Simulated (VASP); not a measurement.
Wanted: the native input for a VASP 6.6.1 run.

```
Task                   : single point
Functional             : optB88-vdW
Potentials or basis    : VASP PAW PBE potentials, release 64 (Cu, C)
Cutoff                 : 520 eV
k mesh                 : 12 × 12 × 1
Occupations            : fermi-dirac, width 0.05 eV
Spin                   : no spin polarisation
Further INCAR settings : ALGO = Normal; EDIFF = 1e-06; NBANDS = 40
```

The structure of Cu5C2 lies in POSCAR:

```
Cu5C2
1.0
    2.5560000000      0.0000000000      0.0000000000
   -1.2780000000      2.2135609321      0.0000000000
    0.0000000000      0.0000000000     23.5480000000
Cu C
5 2
Direct
    0.0000000000      0.0000000000      0.2760319348
    0.3333333333      0.6666666667      0.3646594191
    0.6666666667      0.3333333333      0.4532869033
    0.0000000000      0.0000000000      0.5419143876
    0.3333333333      0.6666666667      0.6305418719
    0.3333333333      0.6666666667      0.7239680652
    0.6666666667      0.3333333333      0.7239680652
```

The cell was built by a generator and needn't be a form met in nature.

One way to write it, as run:

INCAR

```
AGGAC    = 0.0          
ALGO     = Normal         # electronic algorithm
EDIFF    = 1E-6           # SCF threshold, eV
ENCUT    = 520            # plane-wave cutoff, eV
GGA      = BO             # functional
ISIF     = 2              # what is computed and relaxed
ISMEAR   = -1             # smearing method
LASPH    = True           # aspherical terms in the spheres
LCHARG   = True           # write CHGCAR
LELF     = True           # ELF
LREAL    = False          # projectors in reciprocal space
LUSE_VDW = True         
LVACPOTAV= True         
LVHAR    = True         
LWAVE    = False          # write WAVECAR
NBANDS   = 40             # bands
NELM     = 60             # most SCF steps
PARAM1   = 0.1833333333 
PARAM2   = 0.22         
PREC     = Accurate       # precision mode
SIGMA    = 0.05           # smearing width, eV
```

KPOINTS

```
k-points
0
Gamma
  12 12 1
```

Potentials or basis: VASP PAW PBE potentials, release 64 (Cu, C).

Command:

```sh
$ cat potpaw_PBE.64/Cu/POTCAR potpaw_PBE.64/C/POTCAR > POTCAR
$ mpirun -np 1 vasp_std > vasp.out
```

Results of the run:

```
Largest force          : 0.697 eV/Å
Band gap on the k mesh : none (metal or under the smearing width)
```

Caveat: the PAW data sets were made with another functional, which shifts forces and pressure a little.

Run time: 7.8 min on 1 thread of Intel(R) Xeon(R) 6975P-C (Granite Rapids), on a shared host, peak memory 0.64 GiB.
